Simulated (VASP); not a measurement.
All values below come from HSE06 screened hybrid, VASP's PBE PAW potentials (set 64) (plane waves; VASP 6.6.1).

VASP ran on this input.

POSCAR:
```
CuGa31As32
1
   11.5222104216     0.0000000000     0.0000000000
    0.0000000000    11.5222104216     0.0000000000
    0.0000000000     0.0000000000    11.5222104216
Ga As Cu
31 32 1
Direct
  0.5000128940   0.0001084827   0.0002897896
  0.7493821663   0.2505185305   0.9994943507
  0.7493402002   0.9992124683   0.2508909684
  0.0000125215   0.9999957212   0.0000721056
  0.2507543252   0.2506404066   0.0009485884
  0.5000407991   0.5000652230   0.0001669452
  0.7492995878   0.7493878977   0.0007965839
  0.2507704505   0.0009431124   0.2508776173
  0.5028449079   0.2527192419   0.2527067241
  0.7477266347   0.4974310185   0.2524832594
  0.5000396663   0.0001224993   0.5001434900
  0.7477838066   0.2525264901   0.4974297693
  0.7491765100   0.0008776853   0.7493552867
  0.9998562807   0.5000123445   0.0003330369
  0.2506312570   0.7495371123   0.9995357299
  0.0008806992   0.2506641031   0.2508386022
  0.2523062537   0.5027342486   0.2523944173
  0.4973103269   0.7477022700   0.2524107295
  0.9998944785   0.0000127744   0.5000472105
  0.2521561800   0.2523698216   0.5028001584
  0.7477111137   0.7477165950   0.5027411812
  0.2507697082   0.9992217954   0.7493971715
  0.4973274148   0.2524885714   0.7479676801
  0.7476734620   0.5027164053   0.7478401295
  0.9992886359   0.7495257210   0.2508847177
  0.0000575333   0.5000778804   0.5001589280
  0.2523760768   0.7477304616   0.4973468829
  0.9993076322   0.2506166994   0.7494714015
  0.2522315636   0.4972817675   0.7478897195
  0.5026798447   0.7475658067   0.7478574654
  0.0006863808   0.7494084930   0.7493573729
  0.6250747184   0.1251177845   0.1253410861
  0.8749245928   0.3748435345   0.1252617749
  0.8749898568   0.1250785806   0.3749717373
  0.1251858284   0.1251512168   0.1252488449
  0.3754292767   0.3754316944   0.1260477298
  0.6246703436   0.6246957093   0.1259822447
  0.8748482168   0.8748739394   0.1252498352
  0.3754535077   0.1261448919   0.3755650694
  0.6207284585   0.3795755878   0.3797257072
  0.8741555052   0.6246999950   0.3754839913
  0.6245806488   0.1260931982   0.6247107050
  0.8742071822   0.3754389845   0.6248110621
  0.8748267158   0.1251226670   0.8749090960
  0.1249824387   0.6251869213   0.1251725121
  0.3749100845   0.8750884017   0.1252362700
  0.1259284792   0.3754483576   0.3754572904
  0.3791801264   0.6207597323   0.3792653947
  0.6245978787   0.8740949859   0.3755065296
  0.1250239976   0.1249746061   0.6251447558
  0.3789460707   0.3791954675   0.6210807541
  0.6207925551   0.6208495114   0.6209097556
  0.8748681784   0.8750313208   0.6251569203
  0.3749468751   0.1250504180   0.8750954952
  0.6247141844   0.3753972400   0.8742932032
  0.8749798981   0.6251134883   0.8750676203
  0.1250936877   0.8751141234   0.3750151135
  0.1259146788   0.6247200187   0.6247393197
  0.3754598204   0.8740970114   0.6247098746
  0.1249567481   0.3748719909   0.8752663662
  0.3752870723   0.6246760797   0.8743243571
  0.6250428242   0.8750587195   0.8750779000
  0.1251679535   0.8748685385   0.8748992615
  0.4996492842   0.5001106343   0.5006344085
```

### KPOINTS
```
K-points
0
Gamma
  1 1 1
0 0 0
```

### INCAR
```
SYSTEM = CuGa31As32
PREC = Normal
ENCUT = 400
EDIFF = 1E-5
NELM = 50
ALGO = Normal
LREAL = Auto
LASPH = .TRUE.
ISMEAR = 0
SIGMA = 0.05
GGA = PE
LMAXMIX = 4
LWAVE = .FALSE.
LCHARG = .FALSE.
NELMIN = 4
ISYM = 0
NELECT = 266.0
HFSCREEN = 0.2
AEXX = 0.25
LHFCALC = .TRUE.
PRECFOCK = Fast
ISIF = 0
```

POTCAR, in this order: Ga As Cu (PBE.64 set). Program: vasp_gam. Read from the step before: WAVECAR.

The run wrote:

### OUTCAR
```
 ion  position               nearest neighbor table
   1  0.500  0.000  0.000-  46 2.50  32 2.50  54 2.50  62 2.50
   2  0.749  0.251  0.999-  55 2.49  44 2.50  32 2.50  33 2.50
   3  0.749  0.999  0.251-  49 2.49  38 2.50  34 2.50  32 2.50
   4  0.000  1.000  0.000-  63 2.50  38 2.50  44 2.50  35 2.50
   5  0.251  0.251  0.001-  36 2.49  35 2.50  54 2.50  60 2.50
   6  0.500  0.500  0.000-  37 2.50  36 2.50  61 2.50  55 2.50
   7  0.749  0.749  0.001-  37 2.49  38 2.50  62 2.50  56 2.50
   8  0.251  0.001  0.251-  39 2.49  35 2.50  46 2.50  57 2.50
   9  0.503  0.253  0.253-  40 2.47  36 2.51  39 2.51  32 2.51
  10  0.748  0.497  0.252-  40 2.48  41 2.51  37 2.51  33 2.51
  11  0.500  0.000  0.500-  42 2.50  59 2.50  39 2.50  49 2.50
  12  0.748  0.253  0.497-  40 2.47  43 2.51  42 2.51  34 2.51
  13  0.749  0.001  0.749-  42 2.49  44 2.50  62 2.50  53 2.50
  14  1.000  0.500  0.000-  33 2.49  45 2.50  56 2.50  60 2.50
  15  0.251  0.750  1.000-  61 2.49  63 2.50  46 2.50  45 2.50
  16  0.001  0.251  0.251-  47 2.49  35 2.50  34 2.50  33 2.50
  17  0.252  0.503  0.252-  48 2.47  47 2.51  36 2.51  45 2.51
  18  0.497  0.748  0.252-  48 2.48  49 2.51  37 2.51  46 2.51
  19  1.000  0.000  0.500-  34 2.49  53 2.50  57 2.50  50 2.50
  20  0.252  0.252  0.503-  51 2.48  47 2.51  39 2.51  50 2.51
  21  0.748  0.748  0.503-  52 2.48  41 2.51  49 2.51  53 2.51
  22  0.251  0.999  0.749-  59 2.49  63 2.50  54 2.50  50 2.50
  23  0.497  0.252  0.748-  51 2.48  55 2.51  42 2.51  54 2.51
  24  0.748  0.503  0.748-  52 2.48  55 2.51  43 2.51  56 2.51
  25  0.999  0.750  0.251-  41 2.49  38 2.50  57 2.50  45 2.50
  26  0.000  0.500  0.500-  58 2.50  43 2.50  41 2.50  47 2.50
  27  0.252  0.748  0.497-  48 2.48  59 2.51  58 2.51  57 2.51
  28  0.999  0.251  0.749-  43 2.49  44 2.50  50 2.50  60 2.50
  29  0.252  0.497  0.748-  51 2.47  61 2.51  58 2.51  60 2.51
  30  0.503  0.748  0.748-  52 2.47  61 2.51  59 2.51  62 2.51
  31  0.001  0.749  0.749-  58 2.49  63 2.50  53 2.50  56 2.50
  32  0.625  0.125  0.125-   1 2.50   2 2.50   3 2.50   9 2.51
  33  0.875  0.375  0.125-  14 2.49   2 2.50  16 2.50  10 2.51
  34  0.875  0.125  0.375-  19 2.49   3 2.50  16 2.50  12 2.51
  35  0.125  0.125  0.125-   5 2.50  16 2.50   8 2.50   4 2.50
  36  0.375  0.375  0.126-   5 2.49   6 2.50  17 2.51   9 2.51
  37  0.625  0.625  0.126-   7 2.49   6 2.50  18 2.51  10 2.51
  38  0.875  0.875  0.125-  25 2.50   4 2.50   7 2.50   3 2.50
  39  0.375  0.126  0.376-   8 2.49  11 2.50  20 2.51   9 2.51
...
```

### OSZICAR
```
       N       E                     dE             d eps       ncg     rms          rms(c)
DAV:   1    -0.305863060811E+03   -0.30586E+03   -0.22210E+01   444   0.227E+01    0.132E+01
DAV:   2    -0.305875999638E+03   -0.12939E-01   -0.28223E+00   474   0.192E+01    0.882E+00
DAV:   3    -0.305856762883E+03    0.19237E-01   -0.67021E-01   384   0.141E+00    0.534E+00
DAV:   4    -0.305826753257E+03    0.30010E-01   -0.17763E-01   510   0.359E+00    0.304E+00
DAV:   5    -0.305818926769E+03    0.78265E-02   -0.37908E-02   540   0.142E+00    0.172E+00
DAV:   6    -0.305815413433E+03    0.35133E-02   -0.63054E-03   486   0.390E-01    0.956E-01
DAV:   7    -0.305814092571E+03    0.13209E-02   -0.18488E-03   468   0.301E-01    0.513E-01
DAV:   8    -0.305813741491E+03    0.35108E-03   -0.47708E-04   447   0.567E-02    0.273E-01
DAV:   9    -0.305813623510E+03    0.11798E-03   -0.90941E-05   477   0.666E-02    0.145E-01
DAV:  10    -0.305813592775E+03    0.30735E-04   -0.53157E-05   393   0.199E-02    0.769E-02
DAV:  11    -0.305813588747E+03    0.40277E-05   -0.14593E-05   225   0.117E-02
   1 F= -.30581359E+03 E0= -.30581359E+03  d E =-.111469E-12
```

OUTCAR:
```
------------------------ aborting loop because EDIFF is reached ----------------------------------------
  volume of cell :     1529.70
      direct lattice vectors                 reciprocal lattice vectors
    11.522210422  0.000000000  0.000000000     0.086788903  0.000000000  0.000000000
     0.000000000 11.522210422  0.000000000     0.000000000  0.086788903  0.000000000
     0.000000000  0.000000000 11.522210422     0.000000000  0.000000000  0.086788903
  FREE ENERGIE OF THE ION-ELECTRON SYSTEM (eV)
  ---------------------------------------------------
  free  energy   TOTEN  =      -305.8135887474 eV

  energy  without entropy=     -305.8135887474  energy(sigma->0) =     -305.81358875

  exchange ACFDT corr.  =         0.00000000  see jH, gK, PRB 81, 115126
```
(Selected blocks of OUTCAR.)

The cell is charged, with a uniform compensating background. The supercell is sampled at Γ alone, which is coarse: total energies, pressure and levels can be off, energies of defects by several tenths of an eV.

The cell is a supercell with a defect, built from GaAs (zinc blende): Cu_Ga, charge -2. The cell's shape comes from a PBE relaxation. The run is not spin-polarised, so no state with unpaired spins was tried.
